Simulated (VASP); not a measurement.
A run of VASP 6.6.1:

Contents of INCAR:

```
PREC = Accurate ; ENCUT = 520
EDIFF = 1E-6 ; ISMEAR = 0
SIGMA = 0.05 ; LREAL = False
LASPH = True ; NELM = 100
ALGO = Normal ; ISIF = 2
LWAVE = False ; LCHARG = True
ISPIN = 2 ; MAGMOM = 0.5 0 0
LORBIT = 11 ; LMAXMIX = 4
LDAU = True ; LDAUTYPE = 2
LDAUL = 2 -1 ; LDAUU = 4 0
LDAUJ = 0 0 ; LDAUPRINT = 1
METAGGA = R2SCAN ; LMIXTAU = True
LELF = True ; LVHAR = True
NBANDS = 23
```

KPOINTS

```
regular mesh
0
Gamma
  5 5 4
```

Contents of POSCAR:

```
PtBr2
1.0
    3.4753837400     -2.1304793700      0.0000000000
    3.4753837400      2.1304793700      0.0000000000
   -0.0034215600      0.0000000000      4.9010198600
Pt Br
1 2
Direct
    0.0000000000      0.0000000000      0.0000000000
    0.6879000000      0.6879000000      0.2889000000
    0.3121000000      0.3121000000      0.7111000000
```

Potentials or basis: VASP PAW PBE potentials, release 64 (Pt, Br).

Launch:

```bash
$ cat potpaw_PBE.64/Pt/POTCAR potpaw_PBE.64/Br/POTCAR > POTCAR
$ mpirun -np 1 vasp_std > vasp.out
```

Hardware: 1 thread of AMD EPYC 9R45 96-Core Processor (Zen 5) (shared host).

Question: How long does it take, and how much memory?

Answer: Wall time 4.9 min on 1 thread of AMD EPYC 9R45 96-Core Processor (Zen 5), on a shared host, peak memory 0.24 GiB. Counts: scf iterations 23, k points 33.
